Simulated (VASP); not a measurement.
**Puckered GeS monolayer in VASP**

How does puckered GeS monolayer behave as a surface?

Calculated with VASP 6.6.1; PBE with D3(BJ); plane waves and PAW (Ge, S).

### 1. The structure

The cell holds 4 atoms: 2 Ge and 2 S. Cell: a = 4.470 Å, b = 3.670 Å, c = 20.440 Å, α = 90.0°, β = 90.0°, γ = 90.0°. Vacuum lies along c.

### 2. Surface relaxation

The sheet's cell relaxes in its plane with the atoms, while the vacuum is kept.

INCAR reads:

```
SYSTEM = GeS
PREC = Normal
ENCUT = 400
EDIFF = 1E-05
NELM = 120
ISMEAR = -1
SIGMA = 0.05
LREAL = .FALSE.
ALGO = Fast
GGA = PE
IVDW = 12
NBANDS = 16
LORBIT = 11
LWAVE = .FALSE.
LCHARG = .FALSE.
KPAR = 2
IBRION = 2
NSW = 40
ISIF = 3
EDIFFG = -0.02
POTIM = 0.4
IDIPOL = 3
LDIPOL = .TRUE.
DIPOL = 0.5 0.5 0.5
LATTICE_CONSTRAINTS = .TRUE. .TRUE. .FALSE.
```

POSCAR reads:

```
GeS
1.0
    4.4700000000      0.0000000000      0.0000000000
    0.0000000000      3.6700000000      0.0000000000
    0.0000000000      0.0000000000     20.4400000000
Ge S
2 2
Direct
    0.0600000000      0.0000000000      0.4403131115
    0.5600000000      0.5000000000      0.5596868885
    0.4400000000      0.5000000000      0.4452054795
    0.9400000000      0.0000000000      0.5547945205
```

KPOINTS reads:

```
Automatic mesh
0
Gamma
8 8 1
0 0 0
```

Potentials, in the order of the species: Ge and S (PBE family, release 64).

Started as:

```bash
mpirun -np 2 vasp_std
```

The program printed:

```text
[banner, memory and clock lines left out]
running    2 mpi-ranks, on    1 nodes
 distrk:  each k-point on    1 cores,    2 groups
 distr:  one band on    1 cores,    1 groups

 POSCAR found type information on POSCAR GeS
 POSCAR found :  2 types and       4 ions
 LDA part: xc-table for (Slater+PW92), standard interpolation
 POSCAR, INCAR and KPOINTS ok, starting setup
 FFT: planning ... GRIDC
 FFT: planning ... GRID_SOFT
 FFT: planning ... GRID
 WAVECAR not read
 entering main loop
       N       E                     dE             d eps       ncg     rms          rms(c)
DAV:   1     0.124414634558E+03    0.12441E+03   -0.54034E+03   800   0.703E+02
DAV:   2     0.188325161280E+00   -0.12423E+03   -0.11876E+03  1224   0.142E+02
DAV:   3    -0.181584798033E+02   -0.18347E+02   -0.18175E+02  1120   0.647E+01
DAV:   4    -0.186547224758E+02   -0.49624E+00   -0.49440E+00  1072   0.131E+01
DAV:   5    -0.186673311351E+02   -0.12609E-01   -0.12600E-01  1104   0.207E+00    0.866E+00
RMM:   6    -0.181718748265E+02    0.49546E+00   -0.81305E-01   800   0.385E+00    0.566E+00
RMM:   7    -0.181594211383E+02    0.12454E-01   -0.34823E-01   800   0.273E+00    0.141E+00
RMM:   8    -0.181406508745E+02    0.18770E-01   -0.48639E-02   800   0.122E+00    0.181E-01
RMM:   9    -0.181393680044E+02    0.12829E-02   -0.44739E-03   832   0.476E-01    0.896E-02
RMM:  10    -0.181384693334E+02    0.89867E-03   -0.26757E-03   803   0.268E-01    0.782E-02
RMM:  11    -0.181385487193E+02   -0.79386E-04   -0.84397E-04   832   0.151E-01    0.683E-02
RMM:  12    -0.181390623524E+02   -0.51363E-03   -0.54670E-04   800   0.109E-01    0.482E-02
RMM:  13    -0.181393061268E+02   -0.24377E-03   -0.16142E-04   809   0.612E-02    0.342E-02
RMM:  14    -0.181396562060E+02   -0.35008E-03   -0.60793E-05   728   0.402E-02    0.697E-03
RMM:  15    -0.181397555115E+02   -0.99305E-04   -0.12719E-05   591   0.177E-02    0.361E-03
RMM:  16    -0.181398330511E+02   -0.77540E-04   -0.85304E-06   563   0.130E-02    0.296E-03
RMM:  17    -0.181398522615E+02   -0.19210E-04   -0.48375E-06   543   0.850E-03    0.344E-03
RMM:  18    -0.181398710368E+02   -0.18775E-04   -0.14288E-06   376   0.520E-03    0.523E-04
RMM:  19    -0.181398790794E+02   -0.80427E-05   -0.53621E-07   357   0.438E-03
   1 F= -.18994964E+02 E0= -.18994964E+02  d E =-.189950E+02
 curvature:   0.00 expect dE= 0.000E+00 dE for cont linesearch  0.000E+00
 trial: gam= 0.00000 g(F)=  0.296E-02 g(S)=  0.202E-01 ort = 0.000E+00 (trialstep = 0.100E+01)
 search vector abs. value=  0.232E-01
 bond charge predicted
       N       E                     dE             d eps       ncg     rms          rms(c)
DAV:   1    -0.181657237564E+02   -0.25853E-01   -0.77885E-01  1040   0.488E+00    0.104E+00
RMM:   2    -0.181447863227E+02    0.20937E-01   -0.44403E-02   800   0.118E+00    0.412E-01
RMM:   3    -0.181413736034E+02    0.34127E-02   -0.14580E-02   800   0.679E-01    0.130E-01
RMM:   4    -0.181409845853E+02    0.38902E-03   -0.15186E-03   806   0.270E-01    0.758E-02
RMM:   5    -0.181409236415E+02    0.60944E-04   -0.59510E-04   800   0.156E-01    0.310E-02
RMM:   6    -0.181409325283E+02   -0.88868E-05   -0.18934E-04   839   0.849E-02    0.220E-02
RMM:   7    -0.181409339849E+02   -0.14566E-05   -0.41879E-05   671   0.416E-02
   2 F= -.19008800E+02 E0= -.19008800E+02  d E =-.138360E-01
[... from here on, the cycles between the ionic steps are left out ...]
   3 F= -.19009172E+02 E0= -.19009172E+02  d E =-.142080E-01
   4 F= -.19009171E+02 E0= -.19009171E+02  d E =-.142074E-01
   5 F= -.19013653E+02 E0= -.19013653E+02  d E =-.448184E-02
   6 F= -.19020097E+02 E0= -.19020097E+02  d E =-.109253E-01
   7 F= -.19023013E+02 E0= -.19023013E+02  d E =-.291642E-02
   8 F= -.19024272E+02 E0= -.19024272E+02  d E =-.417514E-02
   9 F= -.19025936E+02 E0= -.19025936E+02  d E =-.166436E-02
  10 F= -.19026405E+02 E0= -.19026405E+02  d E =-.213343E-02
  11 F= -.19026410E+02 E0= -.19026410E+02  d E =-.213771E-02
  12 F= -.19026664E+02 E0= -.19026664E+02  d E =-.253993E-03
 ZBRENT: can't locate minimum, use default step
 trial-energy change:   -0.000254  1 .order   -0.000249   -0.000272   -0.000226
 step:   3.9042(harm=  5.7951)  dis= 0.00701  next Energy=   -19.027217 (dE=-0.808E-03)
 bond charge predicted
       N       E                     dE             d eps       ncg     rms          rms(c)
DAV:   1    -0.181456750325E+02   -0.13443E-03   -0.78483E-02   848   0.148E+00    0.158E-01
RMM:   2    -0.181454137029E+02    0.26133E-03   -0.20869E-03   800   0.296E-01    0.774E-02
RMM:   3    -0.181452771469E+02    0.13656E-03   -0.45746E-04   800   0.133E-01    0.297E-02
RMM:   4    -0.181452766116E+02    0.53531E-06   -0.11599E-04   812   0.667E-02    0.192E-02
RMM:   5    -0.181452804159E+02   -0.38044E-05   -0.20747E-05   577   0.304E-02
  13 F= -.19027060E+02 E0= -.19027060E+02  d E =-.650164E-03
 curvature:  -4.04 expect dE=-0.150E-03 dE for cont linesearch -0.251E-04
 trial: gam=-0.02223 g(F)=  0.333E-04 g(S)=  0.380E-05 ort = 0.534E-04 (trialstep = 0.156E+01)
 search vector abs. value=  0.350E-04
 reached required accuracy - stopping structural energy minimisation
```

Wall time 76 s (2 MPI ranks of Intel Xeon Platinum 8559C (Emerald Rapids), shared host); peak memory 0.52 GiB.

The logs omit lines about the potential files and the build; timing stands in the text.

OUTCAR, selected parts (step 2):

```text
ion  position               nearest neighbor table
   1  0.060  0.000  0.440-   4 2.40   3 2.50   3 2.50
   2  0.560  0.500  0.560-   3 2.40   4 2.50   4 2.50
   3  0.440  0.500  0.445-   2 2.40   1 2.50   1 2.50
   4  0.940  0.000  0.555-   1 2.40   2 2.50   2 2.50

  LATTYP: Found a simple orthorhombic cell.
 ALAT       =     3.6700000000
 B/A-ratio  =     1.2179836512
 C/A-ratio  =     5.5694822888

 Subroutine GETGRP returns: Found  4 space group operations
 (whereof  2 operations were pure point group operations)

The static configuration has the point symmetry C_1h.
 The point group associated with its full space group is C_2v.

 Found     25 irreducible k-points:

   k-points           NKPTS =     25   k-points in BZ     NKDIM =     25   number of bands    NBANDS=     16

   dimension x,y,z NGX =    24 NGY =   18 NGZ =  100
   dimension x,y,z NGXF=    48 NGYF=   36 NGZF=  200

   ENCUT  =  400.0 eV  29.40 Ry    5.42 a.u.   7.29  5.98 33.33*2*pi/ulx,y,z

   NELECT =      20.0000    total number of electrons

 k-points in reciprocal lattice and weights: Automatic mesh
   0.00000000  0.00000000  0.00000000       0.016
   0.12500000  0.00000000  0.00000000       0.031
   0.25000000  0.00000000  0.00000000       0.031
   0.37500000  0.00000000  0.00000000       0.031
   0.50000000  0.00000000  0.00000000       0.016
   0.00000000  0.12500000  0.00000000       0.031
   0.12500000  0.12500000  0.00000000       0.062
   0.25000000  0.12500000  0.00000000       0.062
   0.37500000  0.12500000  0.00000000       0.062
[...]
0.37500000  0.50000000  0.00000000       0.031
   0.50000000  0.50000000  0.00000000       0.016

 Edisp (eV)   -0.88112

 dipolmoment           0.000000      0.000000     -0.000000 electrons x Angstroem

 average (electrostatic) potential at core
       1 -39.0111       2 -39.0111       3 -93.8633       4 -93.8633

 E-fermi :  -1.7594

 k-point     1 :       0.0000    0.0000    0.0000
  band No.  band energies     occupation
    ...
      6      -6.1686      2.00000
      7      -5.6981      2.00000
      8      -4.3008      2.00000
      9      -4.2566      2.00000
     10      -2.7163      2.00000
     11      -0.8928      0.00000
     12       0.3469      0.00000
     13       1.0540      0.00000
     14       1.7039      0.00000
     15       1.9203      0.00000
    ...

 k-point     2 :       0.1250    0.0000    0.0000
  band No.  band energies     occupation
    ...
      6      -5.8691      2.00000
      7      -5.6151      2.00000
      8      -4.2473      2.00000
      9      -3.8930      2.00000
     10      -2.9107      2.00000
     11      -0.7462      0.00000
     12       0.4725      0.00000
     13       0.6863      0.00000
     14       1.5891      0.00000
     15       1.8222      0.00000
    ...

 k-point     3 :       0.2500    0.0000    0.0000
  band No.  band energies     occupation
    ...
      6      -5.3789      2.00000
      7      -5.2273      2.00000
      8      -4.2576      2.00000
      9      -3.3421      2.00000
     10      -3.0767      2.00000
     11      -0.3642      0.00000
     12      -0.1269      0.00000
     13       0.6445      0.00000
     14       1.0004      0.00000
     15       2.0966      0.00000
    ...

 Edisp (eV)   -0.88178

  Total      -0.01911    -0.00536     0.01618     0.00000     0.00000     0.00000
  in kB      -0.09490    -0.02661     0.08033     0.00000     0.00000     0.00000
  external pressure =       -0.01 kB  Pullay stress =        0.00 kB

  energy-cutoff  :      400.00
  volume of cell :      322.67
      direct lattice vectors                 reciprocal lattice vectors
     4.259451995  0.000000000  0.000000000     0.234771985  0.000000000  0.000000000
     0.000000000  3.706155804  0.000000000     0.000000000  0.269821360  0.000000000
     0.000000000  0.000000000 20.440000000     0.000000000  0.000000000  0.048923679

 POSITION                                       TOTAL-FORCE (eV/Angst)
 -----------------------------------------------------------------------------------
      0.23813      0.00000      8.94374        -0.012445      0.000000     -0.005848
      2.36786      1.85308     11.49626        -0.012445      0.000000      0.005848
      1.89160      1.85308      9.13033         0.012445      0.000000     -0.009377
      4.02132      0.00000     11.30967         0.012445      0.000000      0.009377
 -----------------------------------------------------------------------------------
    total drift:                                0.001270     -0.000000     -0.000000

  FREE ENERGIE OF THE ION-ELECTRON SYSTEM (eV)
  ---------------------------------------------------
  free  energy   TOTEN  =       -19.0270598028 eV

  energy  without entropy=      -19.0270597853  energy(sigma->0) =      -19.02705979

 reached required accuracy - stopping structural energy minimisation

 vacuum level on the upper side and lower side of the slab         2.288         2.288

 total charge
# of ion       s       p       d       tot
------------------------------------------
    1        1.321   0.784   0.066   2.170
    2        1.321   0.784   0.066   2.170
    3        1.353   2.340   0.000   3.693
    4        1.353   2.340   0.000   3.693
--------------------------------------------------
tot          5.349   6.248   0.131  11.728

[... 3 further parts left out ...]
```

CONTCAR:

```
GeS
   1.00000000000000
     4.2594519950786083    0.0000000000000000    0.0000000000000000
     0.0000000000000000    3.7061558039877580    0.0000000000000000
     0.0000000000000000    0.0000000000000000   20.4400000000000013
  Ge              S
     2     2
Direct
     0.0559060576009054    0.0000000000000000    0.4375605202620174
     0.5559060576009055    0.5000000000000000    0.5624394797379827
     0.4440939423990946    0.5000000000000000    0.4466891669040676
     0.9440939423990945    0.0000000000000000    0.5533108330959325
```

The gap is read on the k-mesh alone, so it is an upper bound where the band edges lie off the mesh. The data set Ge keeps the semicore shell frozen, which is cheaper and a little less accurate. The run keeps the 4 symmetry operations of its start, so it cannot find a distortion of lower symmetry.

The steps of the relaxation:

```
step  energy less that of the first step (eV)  largest force (eV/Å)  pressure (GPa)  volume (Å³)
   1                                   0.0000                0.1655           -0.28       335.32
   2                                  -0.0138                0.1958            0.05       328.93
   3                                  -0.0142                0.2129            0.09       327.93
   4                                  -0.0142                0.2201            0.12       327.47
   5                                  -0.0187                0.1622            0.07       326.61
   6                                  -0.0251                0.1314           -0.02       324.01
   7                                  -0.0280                0.0840           -0.08       324.71
   8                                  -0.0293                0.0550           -0.14       325.49
   9                                  -0.0310                0.0163           -0.05       324.28
  10                                  -0.0314                0.0478            0.03       323.15
  11                                  -0.0314                0.0448            0.04       323.23
  12                                  -0.0317                0.0354            0.02       323.09
  13                                  -0.0321                0.0156            0.00       322.67
```

```
cell as run  before  after  change
      a (Å)   4.470  4.259  -4.7 %
      b (Å)   3.670  3.706  +1.0 %
```

The atoms that moved most (Å, along periodic axes as changes of fractional coordinates times the final cell, across vacuum about the mean position):

```
atom      dx     dy      dz  length
 Ge1  -0.017  0.000  -0.056   0.059
 Ge2  -0.017  0.000   0.056   0.059
  S3   0.017  0.000   0.030   0.035
  S4   0.017  0.000  -0.030   0.035
```

The relaxed structure:

```cif
data_structure
_symmetry_space_group_name_H-M 'P 1'
_symmetry_Int_Tables_number 1
_cell_length_a 4.2595
_cell_length_b 3.7062
_cell_length_c 20.4400
_cell_angle_alpha 90.000
_cell_angle_beta 90.000
_cell_angle_gamma 90.000
_cell_volume 322.67
loop_
_atom_site_label
_atom_site_type_symbol
_atom_site_fract_x
_atom_site_fract_y
_atom_site_fract_z
_atom_site_occupancy
Ge1 Ge 0.05591 0.00000 0.43756 1
Ge2 Ge 0.55591 0.50000 0.56244 1
S3 S 0.44409 0.50000 0.44669 1
S4 S 0.94409 0.00000 0.55331 1
```

This step gave:

```yaml
electronic_cycles: 79
electrons: 20
free_energy_toten: -19.03 eV
fermi_energy: -1.759 eV
metallic: no
dipole_moment: 0, 0, 0 e·Å
gap_on_the_k_mesh: 1.569 eV
least_direct_gap_on_the_k_mesh: 1.823 eV
```

The run ended after 13 ionic steps, 0.032 eV below its first step, once forces and stress met EDIFFG = -0.02.

(Part 1 of 3 ends here.)

[Lines on the potential files, build, host, timing and source positions are cut from VASP's logs without a mark.]

[Logs are printed without paths, hosts, clocks, repeated set-up lines and the standing remarks that a program may print on its own settings, such as how far it seeks lower states.]

[Hosts, paths, dates, database ids (printed as entryN), source tags and the programs' standing remarks are cut or masked in the printed files.]

[Runs that stopped without an error message from VASP are left out.]

[In band tables of VASP the shares of atoms and orbitals are scaled to a sum of 1 inside the atoms' spheres.]
